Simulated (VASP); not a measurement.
A convergence study with VASP on GaN (wurtzite): one setting is varied, all else stays as given below, so the limit is that of these other settings. ε∞ is the independent-particle value.

```yaml
crystal:
  lattice:
    - [1.59500, -2.76262, 0.00000]
    - [1.59500, 2.76262, 0.00000]
    - [0.00000, 0.00000, 5.19000]
  atoms:
    - { symbol: Ga, position: [0.66667, 0.33333, 0.50000] }
    - { symbol: Ga, position: [0.33333, 0.66667, 0.00000] }
    - { symbol: N, position: [0.66667, 0.33333, 0.87700] }
    - { symbol: N, position: [0.33333, 0.66667, 0.37700] }
```

All values below come from LDA (Ceperley-Alder, Perdew-Zunger), VASP's LDA PAW potentials (set 64) (plane waves; VASP 6.6.1). The tightest run used: 700 eV cut-off, 7×7×4 Γ-centred mesh, Gaussian smearing of 0.050 eV, potentials Ga_d N.

```
setting      mean ε∞  bands
-----------  -------  -----
NBANDS = 19     3.42     19
NBANDS = 20     4.50     20
NBANDS = 22     5.30     22
```

### Question
These are the cheaper rows. Estimate the results at NBANDS = 146, and how far the last row shown lies from them.

### Answer

```csv
quantity,tightest run,last row shown is off by
mean ε∞,6.28,-0.97
```

The compound is GaN in the wurtzite structure. The cell was not relaxed at this level.
